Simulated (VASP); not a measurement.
A cell of C (diamond) near equilibrium:

```xyz
2
Lattice="0.0000 1.7783 1.7783 1.7783 0.0000 1.7783 1.7783 1.7783 0.0000" Properties=species:S:1:pos:R:3 pbc="T T T"
C      0.0000     0.0000     0.0000
C      0.8892     0.8892     0.8892
```

Calculation: PBEsol GGA, VASP's PBE PAW potentials (set 64) (plane waves; VASP).

| run | ΔE (meV/atom) | σxx | σyy | σzz | largest shear component, with its sign (GPa) | largest force (eV/Å) | gap (eV) |
|---|---|---|---|---|---|---|---|
| as it is | 0.0 | -0.65 | -0.65 | -0.65 | 0.00 | 0.000 | 4.06 |
| after one change | 27.0 | -24.56 | -24.56 | -24.56 | 0.00 | 0.000 | 3.92 |
Stress is in GPa, positive when the cell is compressed; gaps are those on the k-mesh, and 0.00 means metallic.

### Question
Which change was made?
A. isotropic strain of +2.0 %
B. uniaxial strain of -4.0 % along z
C. biaxial strain of -0.5 % in the xz plane
D. isotropic strain of -0.5 %

### Answer
A, isotropic strain of +2.0 %

The compound is C in the diamond structure.
